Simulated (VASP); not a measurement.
Method: PBE GGA with D3 dispersion (Becke-Johnson damping), VASP's PBE PAW potentials (set 64) (plane waves; VASP 6.6.1).

VASP ran on this input.

**POSCAR**
```
HfS2 monolayer
1
    3.6133921173    -0.0000000000    -0.0000000000
   -1.8066960587     3.1292891445     0.0000000000
    0.0000000000     0.0000000000    18.5262322308
S Hf
2 1
Direct
  0.6666670000   0.3333330000   0.4216250338
  0.3333330000   0.6666670000   0.5783749662
  0.0000000000   0.0000000000   0.5000000000
```

KPOINTS:
```
Automatic mesh
0
gamma
  12 12 1
0 0 0
```

### INCAR
```
! general
SYSTEM  = HfS2 monolayer
PREC    = Normal
ENCUT   = 400
LREAL   = .FALSE.
LASPH   = .TRUE.

! electronic loop
EDIFF   = 1E-6
NELM    = 100
NELMIN  = 4
ALGO    = Normal
LMAXMIX = 6

! smearing
ISMEAR  = 0
SIGMA   = 0.05

! functional
GGA     = PE
IVDW    = 12

! output
LWAVE   = .FALSE.
LCHARG  = .FALSE.
LORBIT  = 11
LVHAR   = .TRUE.
```

POTCAR, in this order: S Hf_pv (PBE.64 set). Program: vasp_std. Read from the step before: WAVECAR.

Output

OSZICAR:
```
       N       E                     dE             d eps       ncg     rms          rms(c)
DAV:   1    -0.229172500844E+02   -0.22917E+02   -0.84929E-04   597   0.532E-01    0.213E-03
DAV:   2    -0.229172500281E+02    0.56280E-07   -0.42364E-08   565   0.201E-03    0.142E-03
DAV:   3    -0.229172501447E+02   -0.11654E-06   -0.16062E-08   411   0.152E-03    0.303E-04
DAV:   4    -0.229172501169E+02    0.27740E-07   -0.34994E-09   355   0.530E-04
   1 F= -.23606383E+02 E0= -.23606383E+02  d E =-.381004E-17
```

File OUTCAR:
```
------------------------ aborting loop because EDIFF is reached ----------------------------------------
 Edisp (eV)   -0.68913
  FORCE on cell =-STRESS in cart. coord.  units (eV):
  Direction    XX          YY          ZZ          XY          YZ          ZX
  --------------------------------------------------------------------------------------
  Total      -0.05923    -0.05923    -0.01567     0.00000     0.00000     0.00000
  in kB      -0.45302    -0.45302    -0.11988     0.00000     0.00000     0.00000
  external pressure =       -0.34 kB  Pullay stress =        0.00 kB
  volume of cell :      209.48
      direct lattice vectors                 reciprocal lattice vectors
     3.613392117  0.000000000  0.000000000     0.276748265  0.159780697  0.000000000
    -1.806696059  3.129289144  0.000000000     0.000000000  0.319561394  0.000000000
     0.000000000  0.000000000 18.526232231     0.000000000  0.000000000  0.053977516
  FREE ENERGIE OF THE ION-ELECTRON SYSTEM (eV)
  ---------------------------------------------------
  free  energy   TOTEN  =       -23.6063834060 eV

  energy  without entropy=      -23.6063834060  energy(sigma->0) =      -23.60638341

 total charge

# of ion       s       p       d       tot
------------------------------------------
    1        1.342   2.431   0.000   3.772
    2        1.342   2.431   0.000   3.772
    3        0.312   6.530   1.438   8.281
--------------------------------------------------
tot          2.995  11.392   1.438  15.825
```
(Selected blocks of OUTCAR.)

The cell is a sheet with vacuum, built from HfS2 (1T layered).
